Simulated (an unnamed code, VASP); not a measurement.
**Two plane-wave programs on Ta2CF2**

```
Ta C F
1.0
     3.25180    0.00000    0.00000
    -1.62590    2.81614    0.00000
     0.00000    0.00000   34.00000
Ta C F
2 1 2
Direct
  0.33333 0.66667 0.53857
  0.66667 0.33333 0.46143
  0.00000 0.00000 0.50000
  0.00000 0.00000 0.56840
  0.00000 0.00000 0.43160
```

The cell was built by a generator and needn't be a form met in nature.

Alike in both runs: task single point; functional PBE; dispersion D3(BJ); k mesh 6 × 6 × 1; occupations gaussian, width 0.1 eV; no spin polarisation.

|  | VASP | unnamed code |
| --- | --- | --- |
| version | VASP 6.6.1 | unnamed code |
| potentials or method | VASP PAW PBE potentials, release 64 (Ta_pv, C, F) | scalar-relativistic, plane waves, PAW |
| plane-wave cutoff (eV) | 520 | 420 |
| valence electrons in the cell | 40 | 44 |

|  | VASP | unnamed code | unnamed code less VASP |
| --- | --- | --- | --- |
| gap on the k mesh at the Fermi level (eV) | none | none | - |
| rms of the force components (eV/Å) | 2.429 | 2.416 | -0.0130 |
| work function, face that differs most (eV) | 2.65 | 2.74 | +0.090 |

Atom by atom the forces differ by 0.015 eV/Å (rms over components). A gap of «none» marks a metal or a gap that the smearing closes. With one functional, cell and mesh, what is left measures potentials, basis and numerics. The two sets of potentials don't hold the same shells in valence.

Caveats: the k mesh is coarse (spacing up to 0.37 Å⁻¹), so the values aren't converged. The runs have no spin-orbit coupling, so splittings on Ta are missing.

How long it took:

|  | VASP | unnamed code |
| --- | --- | --- |
| wall time | not given | 2.5 s |
| run on | 1 core | 1 thread |
| processor | Intel Xeon Platinum 8375C (Ice Lake) | Intel Xeon 6975P-C (Granite Rapids) |
| launch command | `mpirun -np 1 vasp_std > vasp.out` | `dft run input.yaml --threads 1 --pin off --max-ram 3072MiB --backend cpu --events-out ev --progress --plain --runs-dir out` |

Each run was timed once on a host shared with other jobs, which can slow it. A time includes anything else that the run computed. The unnamed code was a development build.
